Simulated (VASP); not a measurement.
Wanted: the native input for a VASP 6.6.1 run.

- Task: relaxation of cell and atoms
- Functional: PBE
- Potentials or basis: VASP PAW PBE potentials, release 64 (Ga_d, N, Si, C)
- Cutoff: 600 eV
- k mesh: 7 × 4 × 2
- Occupations: gaussian, width 0.05 eV
- Spin: no spin polarisation
- Further INCAR settings: ALGO = Normal; EDIFF = 1e-07; IBRION = 2; EDIFFG = -0.02; NSW = 40; ISIF = 3

The structure of GaSiCN (an interface model) lies in POSCAR:

```
GaSiCN
1.0
    3.1404565028      0.0000000000      0.0000000000
    0.0000000000      5.0875395346      0.0000000000
    0.0000000000      0.0000000000     10.8830864677
Ga N Si C
4 4 4 4
Direct
    0.0000000000      0.0000000000      0.1729544277
    0.5000000000      0.0000000000      0.4323860692
    0.5000000000      0.5000000000      0.0864772138
    0.0000000000      0.5000000000      0.3459088554
    0.0000000000      0.6220000000      0.1729544277
    0.5000000000      0.6220000000      0.4323860692
    0.5000000000      0.1220000000      0.0864772138
    0.0000000000      0.1220000000      0.3459088554
    0.0000000000      0.0000000000      0.6792421887
    0.5000000000      0.0000000000      0.9198105472
    0.5000000000      0.5000000000      0.5990527359
    0.0000000000      0.5000000000      0.8396210944
    0.0000000000      0.6220000000      0.6792421887
    0.5000000000      0.6220000000      0.9198105472
    0.5000000000      0.1220000000      0.5990527359
    0.0000000000      0.1220000000      0.8396210944
```

One way to write it, as run:

INCAR

```
SYSTEM = GaSiCN
ALGO = Normal
EDIFF = 1E-7
EDIFFG = -0.02
ENCUT = 600
GGA = PE
IBRION = 2
ISIF = 3
ISMEAR = 0
KPAR = 8
LASPH = .TRUE.
LATTICE_CONSTRAINTS = .FALSE. .FALSE. .TRUE.
LCHARG = .FALSE.
LREAL = .FALSE.
LWAVE = .FALSE.
NELM = 100
NSW = 40
PREC = Accurate
SIGMA = 0.05
```

KPOINTS

```
k-points
0
G
  7 4 2
  0 0 0
```

Potentials or basis: VASP PAW PBE potentials, release 64 (Ga_d, N, Si, C).

Run with:

```bash
$ cat potpaw_PBE.64/Ga_d/POTCAR potpaw_PBE.64/N/POTCAR potpaw_PBE.64/Si/POTCAR potpaw_PBE.64/C/POTCAR > POTCAR
$ mpirun -np 8 vasp_std > vasp.out
```

Results of the run:

```
Relaxed volume                         : 10.95 Å³/atom
Relaxed cell                           : a = 3.140 Å, b = 5.088 Å, c = 10.961 Å, α = 90.00°, β = 90.00°, γ = 90.00°
Space group after relaxing (to 0.05 Å) : Pmc2_1 (No. 26)
Energy gained by relaxing              : 36.7 meV/atom
Ionic steps                            : 18
Pressure after relaxing                : 2.0 GPa
Largest force after relaxing           : 0.019 eV/Å
Band gap on the k mesh                 : 2.75 eV, direct
```

Wall time 36 min on 8 MPI ranks on AMD EPYC 7R43 64-Core Processor (Zen 3), with other jobs on the host, peak memory 0.51 GiB a rank.
